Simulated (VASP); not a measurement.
# CsCrBr3 (Pm-3m) in VASP: further runs

One crystal, CsCrBr3, is run at these levels: LDA; tasks: single point, relaxation of cell and atoms.

Everything below comes from runs of VASP 6.6.1. Logs are shortened: lines on timing, memory, paths and dates and some standing lists are left out, and cuts for length are marked.

**1. The structure**

The structure is cubic, space group Pm-3m (No. 221). The conventional cell has a = 4.999 Å, b = 4.999 Å, c = 4.999 Å, α = 90.00°, β = 90.00°, γ = 90.00°. Cs (site symmetry m-3m) is surrounded by 12 Br at 3.53 Å. Cr (site symmetry m-3m) has 6 Br at 2.50 Å as nearest neighbours. Around Br (site symmetry 4/mmm) lie 2 Cr at 2.50 Å.

The cell was built by a generator and needn't be a form met in nature.

**2. Single point, LDA**

Contents of INCAR:

```
SYSTEM = CsCrBr3
  PREC = Accurate
  ENCUT = 520
  EDIFF = 1E-6
  ISMEAR = -1
  SIGMA = 0.02
  LREAL = .FALSE.
  LASPH = .TRUE.
  NELM = 100
  ALGO = Normal
  ISIF = 2
  LWAVE = .FALSE.
  LCHARG = .FALSE.
  GGA = CA
  NBANDS = 29
```

Contents of KPOINTS:

```
Automatic mesh
0
G
  4 4 4
  0 0 0
```

Contents of POSCAR:

```
CsCrBr3
1.0
    4.9988717577      0.0000000000      0.0000000000
    0.0000000000      4.9988717577      0.0000000000
    0.0000000000      0.0000000000      4.9988717577
Cs Cr Br
1 1 3
Direct
    0.0000000000      0.0000000000      0.0000000000
    0.5000000000      0.5000000000      0.5000000000
    0.5000000000      0.5000000000      0.0000000000
    0.5000000000      0.0000000000      0.5000000000
    0.0000000000      0.5000000000      0.5000000000
```

Potentials or basis: VASP PAW LDA potentials, release 64 (Cs_sv, Cr_pv, Br).

Launch:

```bash
cat potpaw_LDA.64/Cs_sv/POTCAR potpaw_LDA.64/Cr_pv/POTCAR potpaw_LDA.64/Br/POTCAR > POTCAR
mpirun -np 1 vasp_std > vasp.out
```

OUTCAR:

```text
SYSTEM = CsCrBr3
   PREC = Accurate
   ENCUT = 520
   EDIFF = 1E-6
   ISMEAR = -1
   LREAL = .FALSE.
   LASPH = .TRUE.
   NELM = 100
   ISIF = 2
   GGA = CA

 ion  position               nearest neighbor table
   1  0.000  0.000  0.000-
   2  0.500  0.500  0.500-   3 2.50   4 2.50   5 2.50   3 2.50   4 2.50   5 2.50
   3  0.500  0.500  0.000-   2 2.50   2 2.50
   4  0.500  0.000  0.500-   2 2.50   2 2.50
   5  0.000  0.500  0.500-   2 2.50   2 2.50

  LATTYP: Found a simple cubic cell.
 ALAT       =     4.9988717577

  Lattice vectors:

 A1 = (   4.9988717577,   0.0000000000,   0.0000000000)
 A2 = (   0.0000000000,   4.9988717577,   0.0000000000)
 A3 = (   0.0000000000,   0.0000000000,   4.9988717577)

Analysis of symmetry for initial positions (statically):
=====================================================================
 Subroutine PRICEL returns:
 Original cell was already a primitive cell.

 Routine SETGRP: Setting up the symmetry group for a
 simple cubic supercell.

 Subroutine GETGRP returns: Found 48 space group operations
 (whereof 48 operations were pure point group operations)
 out of a pool of 48 trial point group operations.

The static configuration has the point symmetry O_h .

Analysis of symmetry for dynamics (positions and initial velocities):
=====================================================================
 Subroutine PRICEL returns:
 Original cell was already a primitive cell.

 Routine SETGRP: Setting up the symmetry group for a
 simple cubic supercell.

 Subroutine GETGRP returns: Found 48 space group operations
 (whereof 48 operations were pure point group operations)
 out of a pool of 48 trial point group operations.

The dynamic configuration has the point symmetry O_h .

 Subroutine INISYM returns: Found 48 space group operations
 (whereof 48 operations are pure point group operations),
 and found     1 'primitive' translations

----------------------------------------------------------------------------------------

                                     Primitive cell

  volume of cell :     124.9154

  direct lattice vectors                    reciprocal lattice vectors
     4.998871758  0.000000000  0.000000000     0.200045140  0.000000000  0.000000000
     0.000000000  4.998871758  0.000000000     0.000000000  0.200045140  0.000000000
     0.000000000  0.000000000  4.998871758     0.000000000  0.000000000  0.200045140

  length of vectors
     4.998871758  4.998871758  4.998871758     0.200045140  0.200045140  0.200045140

  position of ions in fractional coordinates (direct lattice)
     0.000000000  0.000000000  0.000000000
     0.500000000  0.500000000  0.500000000
     0.500000000  0.500000000  0.000000000
     0.500000000  0.000000000  0.500000000
     0.000000000  0.500000000  0.500000000

  ion indices of the primitive-cell ions
   primitive index   ion index
                 1           1
                 2           2
                 3           3
                 4           4
                 5           5

----------------------------------------------------------------------------------------

 KPOINTS: Automatic mesh

Automatic generation of k-mesh.
 Grid dimensions read from file:
 generate k-points for:    4    4    4

 Generating k-lattice:

  Cartesian coordinates                     Fractional coordinates (reciprocal lattice)
     0.050011285  0.000000000  0.000000000     0.250000000  0.000000000  0.000000000
     0.000000000  0.050011285  0.000000000     0.000000000  0.250000000  0.000000000
     0.000000000  0.000000000  0.050011285     0.000000000  0.000000000  0.250000000

  Length of vectors
     0.050011285  0.050011285  0.050011285

  Shift w.r.t. Gamma in fractional coordinates (k-lattice)
     0.000000000  0.000000000  0.000000000

 Subroutine IBZKPT returns following result:
 ===========================================

 Found     10 irreducible k-points:

 Following reciprocal coordinates:
            Coordinates               Weight
  0.000000  0.000000  0.000000      1.000000
  0.250000  0.000000  0.000000      6.000000
  0.500000  0.000000  0.000000      3.000000
  0.250000  0.250000  0.000000     12.000000
  0.500000  0.250000  0.000000     12.000000
  0.500000  0.500000  0.000000      3.000000
  0.250000  0.250000  0.250000      8.000000
  0.500000  0.250000  0.250000     12.000000
  0.500000  0.500000  0.250000      6.000000
  0.500000  0.500000  0.500000      1.000000
   k-points           NKPTS =     10   k-points in BZ     NKDIM =     10   number of bands    NBANDS=     29
   number of dos      NEDOS =    301   number of ions     NIONS =      5
   total plane-waves  NPLWV =  64000
   dimension x,y,z NGX =    40 NGY =   40 NGZ =   40
   dimension x,y,z NGXF=    80 NGYF=   80 NGZF=   80
   ions per type =               1   1   3
   NGX,Y,Z   is equivalent  to a cutoff of  13.30, 13.30, 13.30 a.u.
   NGXF,Y,Z  is equivalent  to a cutoff of  26.61, 26.61, 26.61 a.u.
 SYSTEM =  CsCrBr3
   PREC   = accura    normal or accurate (medium, high low for compatibility)
   ISTART =      0    job   : 0-new  1-cont  2-samecut
   ICHARG =      2    charge: 1-file 2-atom 10-const
   ISPIN  =      1    spin polarized calculation?
   LNONCOLLINEAR =      F non collinear calculations
   LSORBIT =      F    spin-orbit coupling
   LASPH  =      T    aspherical Exc in radial PAW
   ENCUT  =  520.0 eV  38.22 Ry    6.18 a.u.   9.29  9.29  9.29*2*pi/ulx,y,z
   NELM   =    100;   NELMIN=  2; NELMDL= -5     # of ELM steps
   EDIFF  = 0.1E-05   stopping-criterion for ELM
   LREAL  =      F    real-space projection
   EDIFFG = 0.1E-04   stopping-criterion for IOM
   NSW    =      0    number of steps for IOM
   IBRION =     -1    ionic relax: 0-MD 1-quasi-New 2-CG
   NFREE  =      0    steps in history (QN), initial steepest desc. (CG)
   ISIF   =      2    stress and relaxation
   ISYM   =      2    0-nonsym 1-usesym 2-fastsym
   POTIM  = 0.5000    time-step for ionic-motion
   TEBEG  =    0.0;   TEEND  =   0.0 temperature during run
   PSTRESS=    0.0 pullay stress
   NELECT =      42.0000    total number of electrons
   NUPDOWN=      -1.0000    fix difference up-down
   EMIN   =  10.00;   EMAX   =-10.00  energy-range for DOS
   EFERMI =   0.00;   METHOD = LEGACY
   ISMEAR =    -1;   SIGMA  =   0.02  broadening in eV -4-tet -1-fermi 0-gaus
   EFERMI_NEDOS =   21; number of points for ismear=-14 and -15
   IALGO  =     38    algorithm
   IMIX   =      4    mixing-type and parameters
     AMIX     =   0.40;   BMIX     =  1.00
     AMIX_MAG =   1.60;   BMIX_MAG =  1.00
  volume/ion in A,a.u.               =      24.98       168.59
  Fermi-wavevector in a.u.,A,eV,Ry     =   1.138377  2.151220 17.631805  1.295901
  Thomas-Fermi vector in A             =   2.275081
   LORBIT       =      0    0 simple, 1 ext, 2 COOP (PROOUT), +10 PAW based schemes
   GGA     = CA    functional components
   LHFCALC =     F    Hartree Fock is set to
   AEXX    =    0.0000 exact exchange contribution
   IVDW    =     0    specifies the selected vdW correction
   LEPSILON=     F    determine dielectric tensor
   LRPA    =     F    only Hartree local field effects (RPA)
 non-spin polarized calculation
  energy-cutoff  :      520.00
  volume of cell :      124.92
 maximum number of plane-waves:      3407
 NGX is ok and might be reduce to    40
   NGX = 19   NGY = 19   NGZ = 19

 number of electron      41.9999986 magnetization

 Free energy of the ion-electron system (eV)
  ---------------------------------------------------
  ext. energy  EPLUGINS =         0.00000000
  ---------------------------------------------------
  free energy    TOTEN  =       -21.62982664 eV

  energy without entropy =      -21.61886073  energy(sigma->0) =      -21.62434368

 E-fermi :   4.3824     XC(G=0):  -9.9470

 val. band max:        4.2910865425   @ k =   0.5000   0.2500   0.2500
 cond. band min:       4.3825904744   @ k =   0.2500   0.2500   0.0000
 fundamental gap:      0.0915039319
 Fermi energy:         4.3823515184

 k-point     1 :       0.0000    0.0000    0.0000
  band No.  band energies     occupation
      1     -38.3783      2.00000
      2     -38.3783      2.00000
      3     -38.3783      2.00000
      4     -17.0851      2.00000
      5     -12.2393      2.00000
      6     -11.2645      2.00000
[... 21 lines left out ...]
     28       7.6657      0.00000
     29       8.9273      0.00000

 k-point     2 :       0.2500    0.0000    0.0000
  band No.  band energies     occupation
      1     -38.3785      2.00000
      2     -38.3782      2.00000
      3     -38.3782      2.00000
      4     -17.0714      2.00000
      5     -12.1528      2.00000
      6     -11.3718      2.00000
[... 21 lines left out ...]
     28       8.8151      0.00000
     29       9.0134      0.00000

 k-point     3 :       0.5000    0.0000    0.0000
  band No.  band energies     occupation
      1     -38.3787      2.00000
      2     -38.3782      2.00000
      3     -38.3782      2.00000
      4     -17.0576      2.00000
      5     -12.0419      2.00000
      6     -11.5015      2.00000
[... 21 lines left out ...]
     28       9.7645      0.00000
     29      10.1679      0.00000

 k-point     4 :       0.2500    0.2500    0.0000
  band No.  band energies     occupation
      1     -38.3785      2.00000
      2     -38.3784      2.00000
      3     -38.3782      2.00000
      4     -17.0599      2.00000
      5     -12.0487      2.00000
      6     -11.4068      2.00000
[... 149 lines left out ...]
     28       9.9065      0.00000
     29      10.3223      0.00000

 k-point     9 :       0.5000    0.5000    0.2500
  band No.  band energies     occupation
      1     -38.3786      2.00000
      2     -38.3786      2.00000
      3     -38.3784      2.00000
      4     -17.0327      2.00000
      5     -11.5721      2.00000
      6     -11.5185      2.00000
[... 21 lines left out ...]
     28       9.5873      0.00000
     29      10.4469      0.00000

 k-point    10 :       0.5000    0.5000    0.5000
  band No.  band energies     occupation
      1     -38.3786      2.00000
      2     -38.3786      2.00000
      3     -38.3786      2.00000
      4     -17.0265      2.00000
      5     -11.4975      2.00000
      6     -11.4975      2.00000
[... 21 lines left out ...]
     28       8.7756      0.00000
     29      10.3274      0.00000

------------------------ aborting loop because EDIFF is reached ----------------------------------------

  FORCE on cell =-STRESS in cart. coord.  units (eV):
  Direction    XX          YY          ZZ          XY          YZ          ZX
  --------------------------------------------------------------------------------------
  -------------------------------------------------------------------------------------
  Total        0.1136643      0.1136643      0.1136643      0.0000000      0.0000000      0.0000000
  in kB        1.4578700      1.4578700      1.4578700      0.0000000      0.0000000      0.0000000
  external PRESSURE =       1.4578700 kB  Pullay stress =       0.0000000 kB

 VOLUME and BASIS-vectors are now :
 -----------------------------------------------------------------------------
  energy-cutoff  :      520.00
  volume of cell :      124.92
      direct lattice vectors                 reciprocal lattice vectors
     4.998871758  0.000000000  0.000000000     0.200045140  0.000000000  0.000000000
     0.000000000  4.998871758  0.000000000     0.000000000  0.200045140  0.000000000
     0.000000000  0.000000000  4.998871758     0.000000000  0.000000000  0.200045140

 POSITION                                       TOTAL-FORCE (eV/Angst)
 -----------------------------------------------------------------------------------
      0.00000      0.00000      0.00000         0.000000      0.000000      0.000000
      2.49944      2.49944      2.49944         0.000000      0.000000      0.000000
      2.49944      2.49944      0.00000         0.000000      0.000000      0.000000
      2.49944      0.00000      2.49944         0.000000      0.000000      0.000000
      0.00000      2.49944      2.49944         0.000000      0.000000      0.000000
 -----------------------------------------------------------------------------------
    total drift:                               -0.000000      0.000000     -0.000000

  FREE ENERGIE OF THE ION-ELECTRON SYSTEM (eV)
  ---------------------------------------------------
  free  energy   TOTEN  =       -21.6298266372 eV

  energy  without entropy=      -21.6188607312  energy(sigma->0) =      -21.62434368
```

It took 26 s on 1 thread of Intel Xeon Platinum 8488C (Sapphire Rapids), shared host; peak memory 0.21 GiB.

What came out:

- Free energy: -21.6298 eV
- Pressure: 0.1 GPa
- Band gap on the k mesh: none (metal or under the smearing width)

Levels at points of the mesh, in eV from the Fermi level:
```
           k point  band 18  band 19  band 20  band 21  band 22  band 23
(0.00, 0.00, 0.00)    -2.43    -2.43    -0.90    -0.90    -0.90    -0.22
(0.50, 0.00, 0.00)    -2.99    -2.99    -0.85    -0.20     0.13     0.13
(0.50, 0.50, 0.00)    -3.41    -2.23     0.06     0.11     0.11     0.27
(0.50, 0.50, 0.50)    -2.18    -2.18     0.39     0.39     0.39     2.67
```

Caveat: the run has no spin polarisation; semilocal functionals often make such compounds metallic where correlation or magnetic order opens a gap, which also shifts bond lengths. Spin-orbit coupling is left out, which matters for the levels of Cs.

[end of part 1 of 2]
